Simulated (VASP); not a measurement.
Method: PBEsol GGA, VASP's PBE PAW potentials (set 64) (plane waves; VASP).

VASP ran on this input.

**INCAR**
```
LASPH  =  T
PREC  =  Accurate
SYSTEM  =  Re
LCHARG  =  F
LREAL  =  F
GGA  =  PS
SIGMA  =  0.05
LMAXMIX  =  6
LWAVE  =  F
NELM  =  100   # most electronic steps
ALGO  =  Normal   # blocked Davidson
ENCUT  =  300
ISIF  =  2
EDIFF  =  1E-6
ISMEAR  =  -1
```

### KPOINTS
```
kpoints
0
Gamma
 9 9 1
```

File POSCAR:
```
Re
1.0
  2.7371340000   0.0000000000   0.0000000000
 -1.3685670000   2.3704270000   0.0000000000
  0.0000000000   0.0000000000  22.7103000000
Re
4
direct
  0.3333330000   0.6666670000   0.3522630000
  0.6666670000   0.3333330000   0.4507510000
  0.3333330000   0.6666670000   0.5492440000
  0.6666670000   0.3333330000   0.6477370000
```

POTCAR, in this order: Re (PBE.64 set). Program: vasp_std.

The cell holds a wide vacuum, so values per volume refer to the whole cell. Unless said otherwise, spin-orbit coupling is left out, though it shifts the bands of the heavy elements here.

Predict the energy per atom (σ→0), largest force, band gap (on the k-mesh).

```
Quantity                                                     Value
------------------------  ----------------------------------------
energy per atom (σ→0)                          -1225.8 kJ/mol-atom
band gap (on the k-mesh)  none (metal, semimetal or under 0.01 eV)
largest force                                           1.452 eV/Å
```

### OSZICAR
```
...
DAV:  29    -0.508302475612E+02   -0.95705E-05   -0.31571E-05   720   0.778E-02    0.226E-02
DAV:  30    -0.508302529490E+02   -0.53878E-05   -0.32008E-06   376   0.313E-02    0.233E-02
DAV:  31    -0.508302511806E+02    0.17684E-05   -0.10401E-05   568   0.431E-02    0.102E-02
DAV:  32    -0.508302538393E+02   -0.26587E-05   -0.35557E-06   376   0.359E-02    0.341E-03
DAV:  33    -0.508302553371E+02   -0.14978E-05   -0.14291E-06   328   0.211E-02    0.157E-02
DAV:  34    -0.508302570656E+02   -0.17285E-05   -0.11781E-06   312   0.375E-02    0.630E-03
DAV:  35    -0.508302577936E+02   -0.72797E-06   -0.83035E-07   312   0.187E-02
   1 F= -.50830258E+02 E0= -.50816361E+02  d E =-.277938E-01
```

The cell is a four-layer slab of hcp rhenium (the metal's stable phase) with vacuum, and its atoms were not relaxed, hence the large forces.
